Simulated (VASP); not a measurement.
These are LDA (Ceperley-Alder, Perdew-Zunger), VASP's LDA PAW potentials (set 64) (plane waves; VASP 6.6.1) values and carry that method's errors.

VASP input:

**POSCAR**
```
NaCl
1
    0.0000000000     2.6266474140     2.6266474140
    2.6266474140    -0.0000000000     2.6266474140
    2.6266474140     2.6266474140     0.0000000000
Na Cl
1 1
Direct
  0.0000000000   0.0000000000   0.0000000000
  0.5000000000   0.5000000000   0.5000000000
```

KPOINTS:
```
Automatic mesh
0
Gamma
9 9 9
0 0 0
```

### INCAR
```
SYSTEM = NaCl
PREC = Accurate
ENCUT = 500
EDIFF = 1E-6
NELM = 100
ALGO = Normal
LREAL = .FALSE.
LASPH = .TRUE.
ISMEAR = 0
SIGMA = 0.05
LWAVE = .FALSE.
LCHARG = .FALSE.
IBRION = 2
ISIF = 3
NSW = 40
EDIFFG = -0.02
PSTRESS = 50
```

POTCAR, in this order: Na_pv Cl (LDA.64 set). Program: vasp_std.

Question: What will the output report for the number of irreducible k-points (NKPTS), largest plane-wave count, number of space-group operations, FFT grid (NGX, NGY, NGZ)?

Answer: 
| Property | Result |
|---|---|
| number of irreducible k-points (NKPTS) | 35 |
| largest plane-wave count | 941 |
| number of space-group operations | 48 |
| FFT grid (NGX, NGY, NGZ) | 28 × 28 × 28 |

The compound is NaCl in the rock salt structure. It was relaxed first under an external pressure of 5 GPa.
